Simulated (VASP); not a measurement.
Computed with PBEsol GGA, VASP's PBE PAW potentials (set 64) (plane waves; VASP).

VASP input:

INCAR:
```
# general
SYSTEM   =  FePd
PREC     =  Accurate
ENCUT    =  400
LREAL    =  .FALSE.
LASPH    =  .TRUE.

# electronic loop
EDIFF    =  1E-6
NELM     =  100
ALGO     =  Normal
LMAXMIX  =  4

# smearing
ISMEAR   =  1
SIGMA    =  0.1

# functional
GGA      =  PS

# spin
ISPIN    =  2
MAGMOM   =  3.0 0.0

# ions
IBRION   =  2
NSW      =  60
ISIF     =  3
EDIFFG   =  -0.01

# output
LWAVE    =  .FALSE.
LCHARG   =  .FALSE.
LORBIT   =  10
```

### KPOINTS
```
K-points
0
Gamma
12 12 9
0 0 0
```

POSCAR:
```
FePd
1
    2.7200000000     0.0000000000     0.0000000000
    0.0000000000     2.7200000000     0.0000000000
    0.0000000000     0.0000000000     3.7200000000
Fe Pd
1 1
Direct
  0.0000000000   0.0000000000   0.0000000000
  0.5000000000   0.5000000000   0.5000000000
```

POTCAR, in this order: Fe Pd (PBE.64 set). Program: vasp_std.

What will the output report for the number of irreducible k-points (NKPTS), number of bands (NBANDS), largest plane-wave count, number of space-group operations, FFT grid (NGX, NGY, NGZ)?

```
Quantity                                       Value
--------------------------------------  ------------
number of irreducible k-points (NKPTS)           140
number of bands (NBANDS)                          15
largest plane-wave count                         515
number of space-group operations                  16
FFT grid (NGX, NGY, NGZ)                18 × 18 × 24
```

The compound is FePd in the L1_0 structure. This run relaxes it. Symmetry was kept, so distortions that lower it aren't found.
